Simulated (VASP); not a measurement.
## MgSe (space group Fm-3m): computed properties

Level of theory: r2SCAN+rVV10, VASP's PBE PAW potentials (set 64) (plane waves; VASP 6.6.1).

| Quantity | Value |
|---|---|
| space group | Fm-3m (225) |
| cell | a = b = c = 5.4469 Å, α = β = γ = 90.00° |
| volume per atom | 20.20 Å^3/atom |
| band gap (over mesh and band path) | 2.44 eV |
| smallest direct gap (over mesh and band path) | 3.48 eV |
| band-edge character without spin-orbit coupling | indirect, Γ to X |
| band gap with spin-orbit coupling | 2.30 eV |
| density | 4.24 g/cm³ |

Space group Fm-3m (No. 225); a = b = c = 5.447 Å, α = β = γ = 90.00°

```json
[
 {"atom": "Mg", "site": "4a", "symmetry": "m-3m", "x": "0.0000", "y": "0.0000", "z": "0.0000"},
 {"atom": "Se", "site": "4b", "symmetry": "m-3m", "x": "0.5000", "y": "0.5000", "z": "0.5000"}
]
```
(The calculation used a cell of 2 atoms; values per cell refer to that cell.)

The structure comes from a measured MgSe entry (Fm-3m) of the Crystallography Open Database, whose conditions weren't checked. It was relaxed first. Symmetry was kept, so distortions that lower it aren't found.
